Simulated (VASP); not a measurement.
# ZnGa12P12 (a cell with a defect) in VASP: single point with HSE06

Aim: the single point of ZnGa12P12 (a cell with a defect) with HSE06.

Everything below comes from runs of VASP 6.6.1. Logs are shortened: lines on timing, memory, paths and dates and some standing lists are left out, and cuts for length are marked.

## 1. The cell of the first run

The cell holds a defect, 25 atoms: a = 7.691 Å, b = 7.691 Å, c = 11.537 Å, α = 60.00°, β = 60.00°, γ = 60.00°.

## 2. Single point, HSE06

The input, POSCAR:

```
ZnGa12P12
1.0
    0.0000000000      5.4384880000      5.4384880000
    5.4384880000      0.0000000000      5.4384880000
    8.1577320000      8.1577320000      0.0000000000
Ga P Zn
12 12 1
Direct
    0.9807420000      0.9976750000      0.0109680000
    0.9770850000      0.9918590000      0.6750480000
    0.4958900000      0.5135250000      0.3320220000
    0.9928660000      0.0120590000      0.3187020000
    0.4892790000      0.5048630000      0.0051980000
    0.4893500000      0.5035730000      0.6726590000
    0.9855160000      0.5073900000      0.0040760000
    0.4958440000      0.9956970000      0.3316390000
    0.9805220000      0.5119390000      0.6770920000
    0.4916800000      0.0008910000      0.0039290000
    0.9811210000      0.5123830000      0.3311430000
    0.4966330000      0.9949100000      0.6768400000
    0.1178240000      0.1338310000      0.0768840000
    0.1099570000      0.1238550000      0.7555220000
    0.6112390000      0.6255700000      0.4269440000
    0.1058910000      0.1210800000      0.4210530000
    0.6130010000      0.6283940000      0.0881680000
    0.6105290000      0.6246400000      0.7592200000
    0.1155670000      0.6264230000      0.0867090000
    0.6139530000      0.1272360000      0.4231150000
    0.1163550000      0.6239090000      0.7582190000
    0.6095960000      0.1310760000      0.0871330000
    0.1106990000      0.6331850000      0.4227360000
    0.6088230000      0.1307490000      0.7580080000
    0.2323150000      0.2523370000      0.5044130000
```

The input, INCAR.step1:

```
SYSTEM = ZnGa12P12
PREC = Accurate ; ENCUT = 400
EDIFF = 1E-5 ; ISMEAR = -1
SIGMA = 0.05 ; LREAL = .False.
LASPH = .True. ; NELM = 120
ALGO = Normal ; ISIF = 2
LWAVE = .True. ; LCHARG = .False.
NBANDS = 132 ; GGA = PE
NELECT = 226.0 ; ISYM = 0
GGA_COMPAT = .False.
```

The input, INCAR.step2:

```
SYSTEM = ZnGa12P12
PREC = Accurate ; ENCUT = 400
EDIFF = 1E-6 ; ISMEAR = -1
SIGMA = 0.05 ; LREAL = .False.
LASPH = .True. ; NELM = 120
ALGO = Normal ; ISIF = 2
LWAVE = .False. ; LCHARG = .False.
GGA = PE ; LHFCALC = .True.
HFSCREEN = 0.2079 ; PRECFOCK = Fast
NBANDS = 132 ; ISTART = 1
NELECT = 226.0 ; ISYM = 0
GGA_COMPAT = .False.
```

The input, KPOINTS:

```
Automatic mesh
0
Gamma
  1 1 1
  0.25 0.25 0.25
```

Potentials or basis: VASP PAW PBE potentials, release 64 (Ga_d, P, Zn).

Run with:

```bash
cat potpaw_PBE.64/Ga_d/POTCAR potpaw_PBE.64/P/POTCAR potpaw_PBE.64/Zn/POTCAR > POTCAR
cp INCAR.step1 INCAR
mpirun -np 1 vasp_std > vasp.out
cp INCAR.step2 INCAR
mpirun -np 1 vasp_std > vasp.out
```

OUTCAR:

```text
SYSTEM = ZnGa12P12
   PREC = Accurate
   ENCUT = 400
   EDIFF = 1E-6
   ISMEAR = -1
   LREAL = .False.
   LASPH = .True.
   NELM = 120
   ISIF = 2
   GGA = PE
   LHFCALC = .True.
   HFSCREEN = 0.2079
   PRECFOCK = Fast
   ISTART = 1
   NELECT = 226.0
   ISYM = 0

 ion  position               nearest neighbor table
   1  0.981  0.998  0.011-  22 2.33  19 2.33  13 2.34  14 2.41
   2  0.977  0.992  0.675-  21 2.31  24 2.32  16 2.39  14 2.42  25 2.80
   3  0.496  0.514  0.332-  17 2.30  15 2.33  23 2.42  20 2.43  25 2.85
   4  0.993  0.012  0.319-  13 2.28  16 2.37  23 2.39  20 2.39
   5  0.489  0.505  0.005-  18 2.32  17 2.33  19 2.35  22 2.35
   6  0.489  0.504  0.673-  15 2.31  18 2.34  24 2.34  21 2.34
   7  0.986  0.507  0.004-  21 2.32  17 2.34  19 2.34  13 2.35
   8  0.496  0.996  0.332-  22 2.30  15 2.33  20 2.43  16 2.45  25 2.81
   9  0.981  0.512  0.677-  21 2.32  18 2.32  23 2.40  14 2.44  25 2.82
  10  0.492  0.001  0.004-  24 2.32  17 2.34  22 2.34  13 2.35
  11  0.981  0.512  0.331-  19 2.30  15 2.33  23 2.44  16 2.46  25 2.78
  12  0.497  0.995  0.677-  24 2.32  18 2.33  20 2.39  14 2.43  25 2.84
  13  0.118  0.134  0.077-   4 2.28   1 2.34   7 2.35  10 2.35
  14  0.110  0.124  0.756-  25 2.37   1 2.41   2 2.42  12 2.43   9 2.44
  15  0.611  0.626  0.427-   6 2.31   3 2.33  11 2.33   8 2.33
  16  0.106  0.121  0.421-   4 2.37   2 2.39  25 2.40   8 2.45  11 2.46
  17  0.613  0.628  0.088-   3 2.30   5 2.33  10 2.34   7 2.34
  18  0.611  0.625  0.759-   5 2.32   9 2.32  12 2.33   6 2.34
  19  0.116  0.626  0.087-  11 2.30   1 2.33   7 2.34   5 2.35
  20  0.614  0.127  0.423-   4 2.39  12 2.39  25 2.40   3 2.43   8 2.43
  21  0.116  0.624  0.758-   2 2.31   7 2.32   9 2.32   6 2.34
  22  0.610  0.131  0.087-   8 2.30   1 2.33  10 2.34   5 2.35
  23  0.111  0.633  0.423-   4 2.39  25 2.39   9 2.40   3 2.42  11 2.44
  24  0.609  0.131  0.758-   2 2.32  10 2.32  12 2.32   6 2.34
  25  0.232  0.252  0.504-  14 2.37  23 2.39  20 2.40  16 2.40  11 2.78   2 2.80   8 2.81   9 2.82
                            12 2.84   3 2.85

IMPORTANT INFORMATION: All symmetrisations will be switched off!
NOSYMM: (Re-)initialisation of all symmetry stuff for point group C_1.

----------------------------------------------------------------------------------------

                                     Primitive cell

  volume of cell :     482.5650

  direct lattice vectors                    reciprocal lattice vectors
     0.000000000  5.438488000  5.438488000    -0.091937318  0.091937318  0.091937318
     5.438488000  0.000000000  5.438488000     0.091937318 -0.091937318  0.091937318
     8.157732000  8.157732000  0.000000000     0.061291545  0.061291545 -0.061291545

  length of vectors
     7.691183488  7.691183488 11.536775233     0.159240106  0.159240106  0.106160070

  position of ions in fractional coordinates (direct lattice)
     0.980742000  0.997675000  0.010968000
     0.977085000  0.991859000  0.675048000
     0.495890000  0.513525000  0.332022000
     0.992866000  0.012059000  0.318702000
     0.489279000  0.504863000  0.005198000
     0.489350000  0.503573000  0.672659000
[... 17 lines left out ...]
     0.608823000  0.130749000  0.758008000
     0.232315000  0.252337000  0.504413000

  ion indices of the primitive-cell ions
   primitive index   ion index
                 1           1
                 2           2
                 3           3
                 4           4
                 5           5
                 6           6
[... 17 lines left out ...]
                24          24
                25          25

----------------------------------------------------------------------------------------

 KPOINTS: Automatic mesh

Automatic generation of k-mesh.
 Grid dimensions read from file:
 generate k-points for:    1    1    1

 Generating k-lattice:

  Cartesian coordinates                     Fractional coordinates (reciprocal lattice)
    -0.091937318  0.091937318  0.091937318     1.000000000  0.000000000  0.000000000
     0.091937318 -0.091937318  0.091937318     0.000000000  1.000000000  0.000000000
     0.061291545  0.061291545 -0.061291545     0.000000000  0.000000000  1.000000000

  Length of vectors
     0.159240106  0.159240106  0.106160070

  Shift w.r.t. Gamma in fractional coordinates (k-lattice)
     0.250000000  0.250000000  0.250000000

 Subroutine IBZKPT returns following result:
 ===========================================

 Found      1 irreducible k-points:

 Following reciprocal coordinates:
            Coordinates               Weight
  0.250000  0.250000  0.250000      2.000000
   k-points           NKPTS =      1   k-points in BZ     NKDIM =      2   number of bands    NBANDS=    132
   number of dos      NEDOS =    301   number of ions     NIONS =     25
   total plane-waves  NPLWV = 200000
   dimension x,y,z NGX =    50 NGY =   50 NGZ =   80
   dimension x,y,z NGXF=   100 NGYF=  100 NGZF=  160
   ions per type =              12  12   1
   NGX,Y,Z   is equivalent  to a cutoff of  10.81, 10.81, 11.53 a.u.
   NGXF,Y,Z  is equivalent  to a cutoff of  21.62, 21.62, 23.06 a.u.
 SYSTEM =  ZnGa12P12
   PREC   = accura    normal or accurate (medium, high low for compatibility)
   ISTART =      1    job   : 0-new  1-cont  2-samecut
   ICHARG =      0    charge: 1-file 2-atom 10-const
   ISPIN  =      1    spin polarized calculation?
   LNONCOLLINEAR =      F non collinear calculations
   LSORBIT =      F    spin-orbit coupling
   LASPH  =      T    aspherical Exc in radial PAW
   ENCUT  =  400.0 eV  29.40 Ry    5.42 a.u.  12.54 12.54 18.81*2*pi/ulx,y,z
   NELM   =    120;   NELMIN=  2; NELMDL=  0     # of ELM steps
   EDIFF  = 0.1E-05   stopping-criterion for ELM
   LREAL  =      F    real-space projection
   EDIFFG = 0.1E-04   stopping-criterion for IOM
   NSW    =      0    number of steps for IOM
   IBRION =     -1    ionic relax: 0-MD 1-quasi-New 2-CG
   NFREE  =      0    steps in history (QN), initial steepest desc. (CG)
   ISIF   =      2    stress and relaxation
   ISYM   =      0    0-nonsym 1-usesym 2-fastsym
   POTIM  = 0.5000    time-step for ionic-motion
   TEBEG  =    0.0;   TEEND  =   0.0 temperature during run
   PSTRESS=    0.0 pullay stress
   NELECT =     226.0000    total number of electrons
   NUPDOWN=      -1.0000    fix difference up-down
   EMIN   =  10.00;   EMAX   =-10.00  energy-range for DOS
   EFERMI =   0.00;   METHOD = LEGACY
   ISMEAR =    -1;   SIGMA  =   0.05  broadening in eV -4-tet -1-fermi 0-gaus
   EFERMI_NEDOS =   21; number of points for ismear=-14 and -15
   IALGO  =     38    algorithm
   IMIX   =      1    mixing-type and parameters
     AMIX     =   0.40;   BMIX     =  1.00
     AMIX_MAG =   1.60;   BMIX_MAG =  1.00
  volume/ion in A,a.u.               =      19.30       130.26
  Fermi-wavevector in a.u.,A,eV,Ry     =   1.271332  2.402470 21.990901  1.616286
  Thomas-Fermi vector in A             =   2.404271
   LORBIT       =      0    0 simple, 1 ext, 2 COOP (PROOUT), +10 PAW based schemes
   GGA     = PE    functional components
   LHFCALC =     T    Hartree Fock is set to
   PRECFOCK=fast      Normal, Fast or Accurate (Low or Medium for compatibility)
   ENCUT4O =  -1.0   cutoff for four orbital integrals eV
   NKREDX  =     1    reduce k-point grid by
   NKREDY  =     1    reduce k-point grid by
   NKREDZ  =     1    reduce k-point grid by
   AEXX    =    0.2500 exact exchange contribution
   HFSCREEN=    0.2079 screening length (either q_TF or 0.3 A-1)
   HFSCREENC=   0.2079 screening length for correlation (either q_TF or 0.3 A-1)
   ENCUTFOCK=  -1.0 apply spherical cutoff to Coloumb kernel
   IVDW    =     0    specifies the selected vdW correction
   LEPSILON=     F    determine dielectric tensor
   LRPA    =     F    only Hartree local field effects (RPA)
 non-spin polarized calculation
  energy-cutoff  :      400.00
  volume of cell :      482.56
 maximum number of plane-waves:      8792
 NGX is ok and might be reduce to    50
  NGX = 28; NGY = 28; NGZ = 40

 number of electron     226.0000013 magnetization

 Free energy of the ion-electron system (eV)
  ---------------------------------------------------
  ext. energy  EPLUGINS =         0.00000000
  ---------------------------------------------------
  free energy    TOTEN  =      -136.43685678 eV

  energy without entropy =     -136.43685677  energy(sigma->0) =     -136.43685677

 E-fermi :   5.2076     XC(G=0):  -8.2575

 val. band max:        4.1621576896   @ k =   0.2500   0.2500   0.2500
 cond. band min:       6.2523019058   @ k =   0.2500   0.2500   0.2500
 fundamental gap:      2.0901442162
 Fermi energy:         5.2076262337

 k-point     1 :       0.2500    0.2500    0.2500
  band No.  band energies     occupation
      1     -13.0481      2.00000
      2     -13.0383      2.00000
      3     -13.0053      2.00000
      4     -12.9467      2.00000
      5     -12.9178      2.00000
      6     -12.7378      2.00000
[... 117 lines left out ...]
    124       8.3045      0.00000
    125       8.3241      0.00000
 [bands above 125 left out]

------------------------ aborting loop because EDIFF is reached ----------------------------------------

  FORCE on cell =-STRESS in cart. coord.  units (eV):
  Direction    XX          YY          ZZ          XY          YZ          ZX
  --------------------------------------------------------------------------------------
  -------------------------------------------------------------------------------------
  Total       -3.8924444     -3.8920203    -12.5740774    -13.2209066      1.4042635      1.4594774
  in kB      -12.9234130    -12.9220048    -41.7475443    -43.8950999      4.6623342      4.8456515
  external PRESSURE =     -22.5309874 kB  Pullay stress =       0.0000000 kB

 VOLUME and BASIS-vectors are now :
 -----------------------------------------------------------------------------
  energy-cutoff  :      400.00
  volume of cell :      482.56
      direct lattice vectors                 reciprocal lattice vectors
     0.000000000  5.438488000  5.438488000    -0.091937318  0.091937318  0.091937318
     5.438488000  0.000000000  5.438488000     0.091937318 -0.091937318  0.091937318
     8.157732000  8.157732000  0.000000000     0.061291545  0.061291545 -0.061291545

 POSITION                                       TOTAL-FORCE (eV/Angst)
 -----------------------------------------------------------------------------------
      5.51532      5.42323     10.75960         0.011741      0.010823     -0.010435
     10.90107     10.82073     10.70808         0.017502      0.006739     -0.084591
      5.50135      5.40544      5.48969        -0.004783      0.013667      0.079032
      2.66547      7.99958      5.46527         0.015516      0.007760      0.005085
      2.78810      2.70334      5.40663         0.012144      0.014361     -0.031486
      8.22605      8.14870      5.40000         0.028020      0.022619     -0.042724
[... 17 lines left out ...]
      6.89470      9.49470      4.02215        -0.063370     -0.019069      0.017136
      5.48720      5.37831      2.63577        -0.018925      0.001295     -0.008547
 -----------------------------------------------------------------------------------
    total drift:                               -0.000828      0.001674     -0.002258

  FREE ENERGIE OF THE ION-ELECTRON SYSTEM (eV)
  ---------------------------------------------------
  free  energy   TOTEN  =      -136.4368567753 eV

  energy  without entropy=     -136.4368567715  energy(sigma->0) =     -136.43685677
```

It took 17 min on 1 thread of AMD EPYC 7R43 (Zen 3), shared host; peak memory 0.61 GiB.

What came out:

| Quantity | Value |
| --- | --- |
| Free energy | -136.4369 eV |
| Largest force | 0.106 eV/Å |

Forces on the atoms (eV/Å):
```
Ga   0.012  0.011 -0.010
Ga   0.018  0.007 -0.085
Ga  -0.005  0.014  0.079
Ga   0.016  0.008  0.005
Ga   0.012  0.014 -0.031
Ga   0.028  0.023 -0.043
Ga   0.006  0.009 -0.015
Ga  -0.068 -0.008 -0.028
Ga   0.081  0.029 -0.037
Ga   0.010 -0.001 -0.017
Ga  -0.014 -0.072 -0.032
Ga   0.026  0.096 -0.037
P    0.019  0.025 -0.050
P    0.022 -0.004  0.023
P   -0.024 -0.050  0.061
P   -0.018 -0.018  0.006
P    0.012  0.010  0.023
P   -0.006 -0.018  0.061
P    0.036 -0.021  0.007
P   -0.045  0.021  0.048
P   -0.030 -0.058  0.021
P   -0.023  0.038  0.013
P    0.020 -0.035  0.030
P   -0.063 -0.019  0.017
Zn  -0.019  0.001 -0.009
```

Caveat: the k points lie up to 1.00 Å⁻¹ apart; the cell carries a net charge on a neutralising background, which shifts energy and pressure; the cell is charged against a uniform background, so pressure and absolute levels hang on convention; the PAW data sets were made with another functional, which shifts forces and pressure a little.
